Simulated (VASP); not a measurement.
Given:

```
CSi
1.0
    1.57361    -2.65773     0.00000
    1.57361     2.65773     0.00000
    0.00000     0.00000     5.07798
Si C
2 2
Direct
  0.66667   0.33333   0.50000
  0.33333   0.66667   0.00000
  0.66667   0.33333   0.87500
  0.34377   0.67710   0.37500
```

These are PBE GGA, VASP's PBE PAW potentials (set 64) (plane waves; VASP) values and carry that method's errors. Settings: 520 eV cut-off, 7×7×4 Γ-centred mesh, Gaussian smearing of 0.050 eV, potentials Si C.

Give the stress tensor in GPa (positive for a compressed cell).

```
-8.53   0.91   0.55
 0.91   2.47   0.05
 0.55   0.05  -0.50
```
The pressure is its mean diagonal, -2.18 GPa.

The compound is SiC in the wurtzite structure, the rare 2H polytype. The cell was not relaxed at this level, atoms are displaced from their ideal sites.
